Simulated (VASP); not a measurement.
All values below come from r2SCAN meta-GGA, VASP's PBE PAW potentials (set 64) (plane waves; VASP).

Input for VASP

### INCAR
```
ALGO=Normal
DIPOL=0.5 0.5 0.5
EDIFF=1E-5
EDIFFG=-0.03
ENCUT=400
IBRION=2
IDIPOL=3
ISIF=2
ISMEAR=1
LASPH=.True.
LCHARG=.False.
LDIPOL=.True.
LMIXTAU=.True.
LREAL=.False.
LWAVE=.True.
METAGGA=R2SCAN
NELM=100
NELMIN=4
NSW=120
PREC=Normal
SIGMA=0.1
SYSTEM=Ca(110) slab
```

**KPOINTS**
```
kpoints
0
G
7 5 1
```

POSCAR:
```
Ca(110) slab
1
    3.9404282420     0.0000000000     0.0000000000
    0.0000000000     5.5726068340    -0.0000000000
   -0.0000000000    -0.0000000000    26.8014106237
Ca
6
Direct
  0.0000000000   0.0000000000   0.3162722142
  0.5000000000   0.5000000000   0.3897221939
  0.0000000000   0.0000000000   0.4631120238
  0.5000000000   0.5000000000   0.5368879762
  0.0000000000   0.0000000000   0.6102778061
  0.5000000000   0.5000000000   0.6837277858
```

POTCAR, in this order: Ca_sv (PBE.64 set). Program: vasp_std.

Output of the run:

### OUTCAR
```
 ion  position               nearest neighbor table
   1  0.000  0.000  0.316-
   2  0.500  0.500  0.390-
   3  0.000  0.000  0.463-
   4  0.500  0.500  0.537-
   5  0.000  0.000  0.610-
   6  0.500  0.500  0.684-
  LATTYP: Found a simple orthorhombic cell.
 ALAT       =     3.9404282420
 B/A-ratio  =     1.4142135047
 C/A-ratio  =     6.8016492061
 Subroutine PRICEL returns:
 Original cell was already a primitive cell.
 Subroutine GETGRP returns: Found  8 space group operations
The static configuration has the point symmetry C_2v.
 The point group associated with its full space group is D_2h.
The dynamic configuration has the point symmetry C_2v.
 Subroutine INISYM returns: Found  8 space group operations
 Subroutine IBZKPT returns following result:
 Found     12 irreducible k-points:

 Following reciprocal coordinates:
            Coordinates               Weight
  0.000000  0.000000  0.000000      1.000000
  0.142857  0.000000  0.000000      2.000000
  0.285714  0.000000  0.000000      2.000000
  0.428571  0.000000  0.000000      2.000000
  0.000000  0.200000  0.000000      2.000000
  0.142857  0.200000  0.000000      4.000000
  0.285714  0.200000  0.000000      4.000000
  0.428571  0.200000  0.000000      4.000000
  0.000000  0.400000  0.000000      2.000000
  0.142857  0.400000  0.000000      4.000000
  0.285714  0.400000  0.000000      4.000000
  0.428571  0.400000  0.000000      4.000000
   k-points           NKPTS =     12   k-points in BZ     NKDIM =     12   number of bands    NBANDS=     36
   number of dos      NEDOS =    301   number of ions     NIONS =      6
   total plane-waves  NPLWV =  78400
   dimension x,y,z NGX =    20 NGY =   28 NGZ =  140
   dimension x,y,z NGXF=    40 NGYF=   56 NGZF=  280
   ions per type =               6
   PREC   = normal    normal or accurate (medium, high low for compatibility)
   ISTART =      0    job   : 0-new  1-cont  2-samecut
   ICHARG =      2    charge: 1-file 2-atom 10-const
   ISPIN  =      1    spin polarized calculation?
   LNONCOLLINEAR =      F non collinear calculations
   LSORBIT =      F    spin-orbit coupling
   INIWAV =      1    electr: 0-lowe 1-rand  2-diag
   ENCUT  =  400.0 eV  29.40 Ry    5.42 a.u.   6.43  9.09 43.71*2*pi/ulx,y,z
   NELM   =    100;   NELMIN=  4; NELMDL= -5     # of ELM steps
   EDIFF  = 0.1E-04   stopping-criterion for ELM
   LREAL  =      F    real-space projection
   NLSPLINE    = F    spline interpolate recip. space projectors
   LMAXMIX     =    2 max onsite mixed and CHGCAR
   VOSKOWN=      0    Vosko Wilk Nusair interpolation
   EDIFFG = -.3E-01   stopping-criterion for IOM
   NSW    =    120    number of steps for IOM
   NBLOCK =      1;   KBLOCK =    120    inner block; outer block
   IBRION =      2    ionic relax: 0-MD 1-quasi-New 2-CG
   NFREE  =      1    steps in history (QN), initial steepest desc. (CG)
   ISIF   =      2    stress and relaxation
   ISYM   =      2    0-nonsym 1-usesym 2-fastsym
   TEIN   =    0.0    initial temperature
   TEBEG  =    0.0;   TEEND  =   0.0 temperature during run
   SMASS  =  -3.00    Nose mass-parameter (am)
   PSTRESS=    0.0 pullay stress
   NELECT =      60.0000    total number of electrons
   EFERMI =   0.00;   METHOD = LEGACY
   ISMEAR =     1;   SIGMA  =   0.10  broadening in eV -4-tet -1-fermi 0-gaus
   IALGO  =     38    algorithm
   LDIAG  =      T    sub-space diagonalisation (order eigenvalues)
   IMIX   =      4    mixing-type and parameters
     AMIX     =   0.40;   BMIX     =  1.00
     AMIX_MAG =   1.60;   BMIX_MAG =  1.00
     AMIN     =   0.10
...
```

**OSZICAR**
```
...
   1 F= -.40775316E+02 E0= -.40774290E+02  d E =-.407753E+02
       N       E                     dE             d eps       ncg     rms          rms(c)
DAV:   1    -0.407744928105E+02    0.83232E-03   -0.69129E-02   872   0.155E+00    0.716E-02
DAV:   2    -0.407649168721E+02    0.95759E-02   -0.43520E-03  1064   0.460E-01    0.444E-02
DAV:   3    -0.407461221223E+02    0.18795E-01   -0.13037E-03  1012   0.246E-01    0.354E-02
DAV:   4    -0.407297102798E+02    0.16412E-01   -0.10863E-03   920   0.239E-01    0.278E-02
DAV:   5    -0.406949595432E+02    0.34751E-01   -0.52201E-03   880   0.526E-01    0.196E-02
DAV:   6    -0.406674418436E+02    0.27518E-01   -0.41793E-03  1000   0.410E-01    0.283E-02
DAV:   7    -0.407266372925E+02   -0.59195E-01   -0.16258E-02   872   0.909E-01    0.588E-02
DAV:   8    -0.406638515130E+02    0.62786E-01   -0.18180E-02   864   0.978E-01    0.194E-02
DAV:   9    -0.406398423977E+02    0.24009E-01   -0.46068E-03  1004   0.394E-01    0.259E-02
DAV:  10    -0.406331409009E+02    0.67015E-02   -0.67189E-04  1136   0.121E-01    0.376E-02
DAV:  11    -0.406382673903E+02   -0.51265E-02   -0.18163E-04   880   0.630E-02    0.426E-02
DAV:  12    -0.406238806790E+02    0.14387E-01   -0.17791E-03   944   0.212E-01    0.522E-02
DAV:  13    -0.406238727398E+02    0.79392E-05   -0.75286E-05   864   0.210E-02
   2 F= -.40623873E+02 E0= -.40622710E+02  d E =0.151444E+00
       N       E                     dE             d eps       ncg     rms          rms(c)
DAV:   1    -0.406248096441E+02   -0.92897E-03   -0.62046E-01   864   0.465E+00    0.190E-01
DAV:   2    -0.406277951410E+02   -0.29855E-02   -0.21702E-02   872   0.930E-01    0.769E-02
DAV:   3    -0.406227535258E+02    0.50416E-02   -0.54563E-03   936   0.482E-01    0.428E-02
DAV:   4    -0.406189542115E+02    0.37993E-02   -0.18578E-03   936   0.267E-01    0.166E-02
DAV:   5    -0.406154315698E+02    0.35226E-02   -0.46659E-04  1164   0.116E-01    0.121E-02
DAV:   6    -0.406129779662E+02    0.24536E-02   -0.17276E-04   988   0.650E-02    0.102E-02
DAV:   7    -0.406075743250E+02    0.54036E-02   -0.70553E-04   788   0.899E-02    0.431E-03
DAV:   8    -0.406077768841E+02   -0.20256E-03   -0.43386E-05   848   0.356E-02    0.391E-03
DAV:   9    -0.406051464611E+02    0.26304E-02   -0.32309E-04   692   0.725E-02    0.247E-03
DAV:  10    -0.406033361951E+02    0.18103E-02   -0.78064E-04   672   0.872E-02    0.317E-03
DAV:  11    -0.406033027579E+02    0.33437E-04   -0.48339E-05   724   0.235E-02    0.384E-03
DAV:  12    -0.406033660919E+02   -0.63334E-04   -0.44011E-05   616   0.254E-02    0.345E-03
DAV:  13    -0.406029248151E+02    0.44128E-03   -0.38690E-04   592   0.637E-02    0.295E-03
DAV:  14    -0.406033882791E+02   -0.46346E-03   -0.12060E-03   696   0.819E-02    0.554E-03
DAV:  15    -0.406033567272E+02    0.31552E-04   -0.92639E-05   848   0.272E-02    0.663E-03
DAV:  16    -0.406033856702E+02   -0.28943E-04   -0.10835E-05   676   0.159E-02    0.678E-03
DAV:  17    -0.406033911884E+02   -0.55182E-05   -0.12733E-05   620   0.195E-02
   3 F= -.40603391E+02 E0= -.40602297E+02  d E =0.171925E+00
       N       E                     dE             d eps       ncg     rms          rms(c)
DAV:   1    -0.405975724416E+02    0.58132E-02   -0.24789E+00   864   0.934E+00    0.359E-01
DAV:   2    -0.406108482647E+02   -0.13276E-01   -0.89962E-02   864   0.186E+00    0.134E-01
DAV:   3    -0.406153869607E+02   -0.45387E-02   -0.22365E-02   924   0.897E-01    0.754E-02
DAV:   4    -0.406127599670E+02    0.26270E-02   -0.38881E-03  1144   0.340E-01    0.328E-02
DAV:   5    -0.406085237986E+02    0.42362E-02   -0.93809E-04  1140   0.163E-01    0.131E-02
DAV:   6    -0.406053759774E+02    0.31478E-02   -0.12811E-03   872   0.184E-01    0.752E-03
DAV:   7    -0.406041893596E+02    0.11866E-02   -0.95711E-04   808   0.123E-01    0.515E-03
DAV:   8    -0.406046427756E+02   -0.45342E-03   -0.23503E-04   672   0.715E-02    0.416E-03
DAV:   9    -0.406036996997E+02    0.94308E-03   -0.52944E-04   676   0.935E-02    0.274E-03
DAV:  10    -0.406038834976E+02   -0.18380E-03   -0.26787E-04   592   0.597E-02    0.282E-03
DAV:  11    -0.406039264814E+02   -0.42984E-04   -0.34878E-05   860   0.184E-02    0.335E-03
DAV:  12    -0.406039712390E+02   -0.44758E-04   -0.25187E-05   632   0.199E-02    0.384E-03
DAV:  13    -0.406039780249E+02   -0.67859E-05   -0.29638E-05   592   0.326E-02
   4 F= -.40603978E+02 E0= -.40603011E+02  d E =0.171338E+00
       N       E                     dE             d eps       ncg     rms          rms(c)
DAV:   1    -0.406031736533E+02    0.79759E-03   -0.38622E-01   864   0.408E+00    0.138E-01
DAV:   2    -0.406004320911E+02    0.27416E-02   -0.22077E-02   968   0.848E-01    0.568E-02
DAV:   3    -0.406027829653E+02   -0.23509E-02   -0.71146E-03   976   0.383E-01    0.360E-02
DAV:   4    -0.406041063043E+02   -0.13233E-02   -0.20868E-03  1168   0.158E-01    0.199E-02
DAV:   5    -0.406043207224E+02   -0.21442E-03   -0.21367E-04   888   0.716E-02    0.126E-02
DAV:   6    -0.406043569549E+02   -0.36233E-04   -0.15552E-04   728   0.546E-02    0.405E-03
DAV:   7    -0.406044301743E+02   -0.73219E-04   -0.56037E-05   724   0.397E-02    0.191E-03
DAV:   8    -0.406044355626E+02   -0.53883E-05   -0.24731E-05   624   0.307E-02
   5 F= -.40604436E+02 E0= -.40603518E+02  d E =-.457538E-03
       N       E                     dE             d eps       ncg     rms          rms(c)
DAV:   1    -0.405960497769E+02    0.83804E-02   -0.29620E+00   864   0.113E+01    0.383E-01
DAV:   2    -0.405944683384E+02    0.15814E-02   -0.13235E-01   968   0.227E+00    0.152E-01
DAV:   3    -0.405997871138E+02   -0.53188E-02   -0.43357E-02  1020   0.993E-01    0.992E-02
DAV:   4    -0.406035943922E+02   -0.38073E-02   -0.90524E-03  1240   0.375E-01    0.523E-02
DAV:   5    -0.406041423529E+02   -0.54796E-03   -0.13006E-03   988   0.197E-01    0.309E-02
DAV:   6    -0.406038991500E+02    0.24320E-03   -0.91917E-04   848   0.131E-01    0.111E-02
DAV:   7    -0.406043640809E+02   -0.46493E-03   -0.45025E-04   896   0.128E-01    0.484E-03
DAV:   8    -0.406043587926E+02    0.52883E-05   -0.23611E-04   896   0.106E-01    0.350E-03
DAV:   9    -0.406044630107E+02   -0.10422E-03   -0.65348E-05   764   0.486E-02    0.300E-03
DAV:  10    -0.406045254851E+02   -0.62474E-04   -0.21430E-05   692   0.245E-02    0.186E-03
DAV:  11    -0.406045528767E+02   -0.27392E-04   -0.91941E-06   624   0.175E-02    0.126E-03
DAV:  12    -0.406045823433E+02   -0.29467E-04   -0.11558E-05   608   0.182E-02    0.591E-04
DAV:  13    -0.406045977440E+02   -0.15401E-04   -0.67033E-06   608   0.158E-02    0.501E-04
DAV:  14    -0.406045995658E+02   -0.18218E-05   -0.27495E-06   588   0.911E-03
   6 F= -.40604600E+02 E0= -.40603895E+02  d E =-.621541E-03
       N       E                     dE             d eps       ncg     rms          rms(c)
DAV:   1    -0.406033717267E+02    0.12260E-02   -0.46490E-01   864   0.451E+00    0.152E-01
DAV:   2    -0.406139541610E+02   -0.10582E-01   -0.22712E-02   912   0.952E-01    0.560E-02
DAV:   3    -0.406086651110E+02    0.52891E-02   -0.80010E-03   884   0.536E-01    0.362E-02
DAV:   4    -0.406052008741E+02    0.34642E-02   -0.26997E-03  1252   0.188E-01    0.133E-02
DAV:   5    -0.406047687215E+02    0.43215E-03   -0.10669E-03   776   0.122E-01    0.816E-03
DAV:   6    -0.406047157679E+02    0.52954E-04   -0.18751E-04   724   0.485E-02    0.510E-03
DAV:   7    -0.406047039919E+02    0.11776E-04   -0.17586E-04   680   0.641E-02    0.181E-03
DAV:   8    -0.406047446459E+02   -0.40654E-04   -0.41296E-05   632   0.372E-02    0.121E-03
DAV:   9    -0.406047019645E+02    0.42681E-04   -0.22774E-05   636   0.223E-02    0.105E-03
DAV:  10    -0.406047269065E+02   -0.24942E-04   -0.15824E-05   596   0.190E-02    0.711E-04
DAV:  11    -0.406047449761E+02   -0.18070E-04   -0.24558E-05   584   0.236E-02    0.543E-04
DAV:  12    -0.406047515359E+02   -0.65598E-05   -0.14813E-05   580   0.188E-02
   7 F= -.40604752E+02 E0= -.40603964E+02  d E =-.773511E-03
```

File OUTCAR:
```
------------------------ aborting loop because EDIFF is reached ----------------------------------------
  FORCE on cell =-STRESS in cart. coord.  units (eV):
  Direction    XX          YY          ZZ          XY          YZ          ZX
  --------------------------------------------------------------------------------------
  Total       -0.0830891     -1.6932646     -0.4052304      0.0000000      0.0000000      0.0000000
  in kB       -0.2262013     -4.6097346     -1.1031970      0.0000000      0.0000000      0.0000000
  external PRESSURE =      -1.9797110 kB  Pullay stress =       0.0000000 kB
  volume of cell :      588.52
      direct lattice vectors                 reciprocal lattice vectors
     3.940428242  0.000000000  0.000000000     0.253779523  0.000000000  0.000000000
     0.000000000  5.572606834  0.000000000     0.000000000  0.179449229  0.000000000
     0.000000000  0.000000000 26.801410624     0.000000000  0.000000000  0.037311469
 POSITION                                       TOTAL-FORCE (eV/Angst)
 -----------------------------------------------------------------------------------
      0.00000      0.00000      8.48500         0.000000      0.000000      0.027041
      1.97021      2.78630     10.43492         0.000000      0.000000      0.009064
      0.00000      0.00000     12.37144         0.000000      0.000000      0.026416
      1.97021      2.78630     14.42997         0.000000      0.000000     -0.026416
      0.00000      0.00000     16.36649         0.000000      0.000000     -0.009064
      1.97021      2.78630     18.31641         0.000000      0.000000     -0.027041
 -----------------------------------------------------------------------------------
    total drift:                               -0.000000      0.000000      0.000000
  FREE ENERGIE OF THE ION-ELECTRON SYSTEM (eV)
  ---------------------------------------------------
  free  energy   TOTEN  =       -40.6047515359 eV

  energy  without entropy=      -40.6023892938  energy(sigma->0) =      -40.60396412

 reached required accuracy - stopping structural energy minimisation
```
(Selected blocks of OUTCAR.)

File CONTCAR:
```
Ca(110) slab
   1.00000000000000
     3.9404282419999999    0.0000000000000000    0.0000000000000000
     0.0000000000000000    5.5726068340000001    0.0000000000000000
     0.0000000000000000    0.0000000000000000   26.8014106237000007
  Ca
     6
Direct
     0.0000000000000000    0.0000000000000000    0.3165879049182275
     0.5000000000000000    0.5000000000000000    0.3893421701922025
     0.0000000000000000    0.0000000000000000    0.4615966753882875
     0.5000000000000000    0.5000000000000000    0.5384033246117127
     0.0000000000000000    0.0000000000000000    0.6106578298077976
     0.5000000000000000    0.5000000000000000    0.6834120950817726
```

File OUTCAR:
```
 val. band max:       -0.6661924043   @ k =   0.2857   0.2000   0.0000

 cond. band min:      -0.6362691681   @ k =   0.1429   0.2000   0.0000


 Fermi energy:        -0.6520457618

 k-point     1 :       0.0000    0.0000    0.0000
  band No.  band energies     occupation
      1     -45.2896      2.00000
      2     -45.2896      2.00000
      3     -44.5432      2.00000
      4     -44.5423      2.00000
      5     -44.5194      2.00000
      6     -44.5128      2.00000
      7     -25.4060      2.00000
      8     -25.4060      2.00000
      9     -25.3667      2.00000
     10     -25.3667      2.00000
     11     -25.3034      2.00000
     12     -25.3034      2.00000
     13     -24.6719      2.00000
     14     -24.6704      2.00000
     15     -24.6597      2.00000
     16     -24.6478      2.00000
     17     -24.6239      2.00000
     18     -24.6064      2.00000
     19     -24.6019      2.00000
     20     -24.5973      2.00000
     21     -24.5892      2.00000
     22     -24.5782      2.00000
     23     -24.5715      2.00000
     24     -24.5663      2.00000
     25      -4.6984      2.00000
     26      -4.0786      2.00000
     27      -3.0713      2.00000
     28      -1.9447      2.00000
     29      -0.9212      2.00094
     30      -0.8802      2.00582
     31      -0.4030     -0.00241
     32      -0.1713     -0.00000
     33       0.1663     -0.00000
     34       0.1727     -0.00000
     35       0.3665     -0.00000
     36       0.4304     -0.00000

 k-point     2 :       0.1429    0.0000    0.0000
  band No.  band energies     occupation
      1     -45.2888      2.00000
      2     -45.2888      2.00000
      3     -44.5421      2.00000
      4     -44.5414      2.00000
      5     -44.5184      2.00000
      6     -44.5125      2.00000
      7     -25.4048      2.00000
      8     -25.4048      2.00000
      9     -25.3652      2.00000
     10     -25.3652      2.00000
     11     -25.3164      2.00000
     12     -25.3164      2.00000
...
```

The cell is a thin slab with vacuum, built from Ca (fcc): (110) face. The rise in energy after the first ionic step isn't an effect of the relaxation: the first electronic loop stopped before the density had settled, and the energy kept drifting up in the second and, by less, in the third, so the first two steps' energies shouldn't be compared with the later ones. The slab is a metal, and the band edges printed are only the levels next to the Fermi energy on this k-mesh, not the edges of a gap.
